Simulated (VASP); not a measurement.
# Nb₂Ru₆C: nudged elastic band

Nb₂Ru₆C, defect, 9 atoms in the cell. PBE, nudged elastic band; PAW potentials Ru_pv, Nb_sv, C (PBE set).

Path: an interstitial C atom hops to the next site of its kind; Moving images: 3.

## Input

INCAR.step1:
```
SYSTEM = Nb2Ru6C
PREC     = Normal         ! precision mode
ENCUT    = 400            ! plane-wave cutoff, eV
EDIFF    = 1E-6           ! SCF threshold, eV
ISMEAR   = 1              ! smearing method
SIGMA    = 0.1            ! smearing width, eV
LREAL    = .FALSE.        ! projectors in reciprocal space
LASPH    = .TRUE.         ! aspherical terms in the spheres
NELM     = 100            ! most SCF steps
ALGO     = Normal         ! electronic algorithm
LWAVE    = .FALSE.        ! write WAVECAR
LCHARG   = .FALSE.        ! write CHGCAR
IBRION   = 2              ! ionic algorithm
NSW      = 100            ! ionic steps
ISIF     = 2              ! what is computed and relaxed
EDIFFG   = -0.02          ! ionic threshold
POTIM    = 0.5            ! step
KPAR     = 6             
```

INCAR.step3, as INCAR.step1 but for:
```
- IBRION = 2
- ISIF = 2
- EDIFFG = -0.02
- POTIM = 0.5
- KPAR = 6
+ IBRION = 1
+ POTIM = 0.3
+ EDIFFG = -0.05
+ SPRING = -5
+ IMAGES = 3
+ KPAR = 2
```

KPOINTS:
```
k-points
0
Gamma
  5 5 5
```

00/POSCAR:
```
Nb2Ru6C
1.0
    0.0000000000      3.8851109900      3.8851109900
    3.8851109900      0.0000000000      3.8851109900
    3.8851109900      3.8851109900      0.0000000000
Ru Nb C
6 2 1
Direct
    0.9948891343      0.5051108657      0.0051108657
    0.5051108657      0.9948891343      0.4948891343
    0.0000000000      0.0000000000      0.5000000000
    0.5000000000      0.5000000000      0.0000000000
    0.5051108657      0.9948891343      0.0051108657
    0.9948891343      0.5051108657      0.4948891343
    0.9806914114      0.9806914114      0.0193085886
    0.5193085886      0.5193085886      0.4806914114
    0.2500000000      0.2500000000      0.7500000000
```

01/POSCAR:
```
Nb2Ru6C
1.0
    0.0000000000      3.8851109900      3.8851109900
    3.8851109900      0.0000000000      3.8851109900
    3.8851109900      3.8851109900      0.0000000000
Ru Nb C
6 2 1
Direct
    0.9718286227      0.5083951051      0.0085295314
    0.4887532251      0.9914704758      0.4916048929
   -0.0141029966     -0.0024776996      0.4976050968
    0.4810243884      0.5023948992      0.0024777045
    0.4989172513      0.9609697283      0.0390302685
    0.9842357784      0.5019899244      0.4980100783
    0.9788740187      0.9834334832      0.0165665190
    0.5043024746      0.5528641218      0.4471358759
    0.3561672580      0.2509599659      0.7490400287
```

02/POSCAR:
```
Nb2Ru6C
1.0
    0.0000000000      3.8851109900      3.8851109900
    3.8851109900      0.0000000000      3.8851109900
    3.8851109900      3.8851109900      0.0000000000
Ru Nb C
6 2 1
Direct
    0.9650265989      0.5049497398      0.0050332505
    0.4750095845      0.9949667504      0.4950502610
   -0.0206821111     -0.0049275293      0.4952914400
    0.4696818639      0.5047085540      0.0049275233
    0.4711163235      0.9433470154      0.0566529877
    0.9713441427      0.5038286052      0.4961713923
    0.9761550942      0.9819409044      0.0180590928
    0.4706276159      0.5705640685      0.4294359348
    0.4717209609      0.2506219072      0.7493781020
```

03/POSCAR:
```
Nb2Ru6C
1.0
    0.0000000000      3.8851109900      3.8851109900
    3.8851109900      0.0000000000      3.8851109900
    3.8851109900      3.8851109900      0.0000000000
Ru Nb C
6 2 1
Direct
    0.9585380256      0.5024136817      0.0024843708
    0.4634360744      0.9975156246      0.4975863234
   -0.0273935355     -0.0085228670      0.4916237924
    0.4557074447      0.5083762032      0.0085228632
    0.4453037517      0.9609986250      0.0390013777
    0.9600621498      0.5019887406      0.4980112571
    0.9662868186      0.9834353599      0.0165646381
    0.4398336561      0.5528279982      0.4471720043
    0.5882256747      0.2509666436      0.7490333634
```

04/POSCAR:
```
Nb2Ru6C
1.0
    0.0000000000      3.8851109900      3.8851109900
    3.8851109900      0.0000000000      3.8851109900
    3.8851109900      3.8851109900      0.0000000000
Ru Nb C
6 2 1
Direct
    0.9444444444      0.5000000000      0.0000000000
    0.4444444444      1.0000000000      0.5000000000
   -0.0504449718     -0.0051105837      0.4948894163
    0.4393338607      0.5051105837      0.0051105837
    0.4393338607      0.9948894163      0.0051105837
    0.9495550282      0.5051105837      0.4948894163
    0.9637534929      0.9806909515      0.0193090485
    0.4251353960      0.5193090485      0.4806909515
    0.6944444444      0.2500000000      0.7500000000
```

POSCAR.step1:
```
Nb2Ru6C
1.0
    0.0000000000      3.8851109900      3.8851109900
    3.8851109900      0.0000000000      3.8851109900
    3.8851109900      3.8851109900      0.0000000000
Ru Nb C
6 2 1
Direct
    0.0000000000      0.5000000000      0.0000000000
    0.5000000000      0.0000000000      0.5000000000
    0.0000000000      0.0000000000      0.5000000000
    0.5000000000      0.5000000000      0.0000000000
    0.5000000000      0.0000000000      0.0000000000
    0.0000000000      0.5000000000      0.5000000000
    0.0000000000      0.0000000000      0.0000000000
    0.5000000000      0.5000000000      0.5000000000
    0.2500000000      0.2500000000     -0.2500000000
```

POSCAR.step2:
```
Nb2Ru6C
1.0
    0.0000000000      3.8851109900      3.8851109900
    3.8851109900      0.0000000000      3.8851109900
    3.8851109900      3.8851109900      0.0000000000
Ru Nb C
6 2 1
Direct
    0.0000000000      0.5000000000      0.0000000000
    0.5000000000      0.0000000000      0.5000000000
    0.0000000000      0.0000000000      0.5000000000
    0.5000000000      0.5000000000      0.0000000000
    0.5000000000      0.0000000000      0.0000000000
    0.0000000000      0.5000000000      0.5000000000
    0.0000000000      0.0000000000      0.0000000000
    0.5000000000      0.5000000000      0.5000000000
   -0.2500000000      0.2500000000     -0.2500000000
```

Commands (each step's output is kept before the next begins):
```
cat potpaw_PBE.64/Ru_pv/POTCAR potpaw_PBE.64/Nb_sv/POTCAR potpaw_PBE.64/C/POTCAR > POTCAR
cp INCAR.step1 INCAR
cp POSCAR.step1 POSCAR
mpirun -np 6 vasp_std > vasp.out
cp POSCAR.step2 POSCAR
mpirun -np 6 vasp_std > vasp.out
# 00 and 04 hold the relaxed ends; the images between are interpolated (pair-distance (IDPP))
cp INCAR.step3 INCAR
mpirun -np 6 vasp_std > vasp.out
```

## Result

- Barrier (eV): 5.108
- Barrier of the reverse step (eV): 5.108
- Energy of the second end over the first (eV): 0.000
- Top of the path (share of its length): 0.50
- Length of the path (Å): 3.24
- Steps of the band: 51
- Ionic steps, all stages: 69
- Electronic steps, all stages: 1233

Energy along the relaxed band:

| Image | Distance along the path (Å) | Energy above the first end (eV) | Slope along the path (eV/Å) | Largest force across the path (eV/Å) |
|---|---|---|---|---|
| 0 | 0.000 | 0.000 | relaxed end |  |
| 1 | 0.813 | 2.079 | 4.386 | 0.049 |
| 2 | 1.624 | 5.108 | 0.097 | 0.045 |
| 3 | 2.434 | 2.158 | -4.606 | 0.027 |
| 4 | 3.241 | 0.000 | relaxed end |  |

The two ends have the same energy within 0.01 eV.

Limits: the cell holds 9 atoms, so the vacancy or interstitial meets its own images and the barrier isn't that of a lone defect; the atom stays on the straight, symmetric line between the sites, so the barrier is an upper bound: a way around it wasn't tried.

VASP 6.6.1 took 4607 s on 6 cores (AMD EPYC 7R43 (Zen 3)), a shared host.
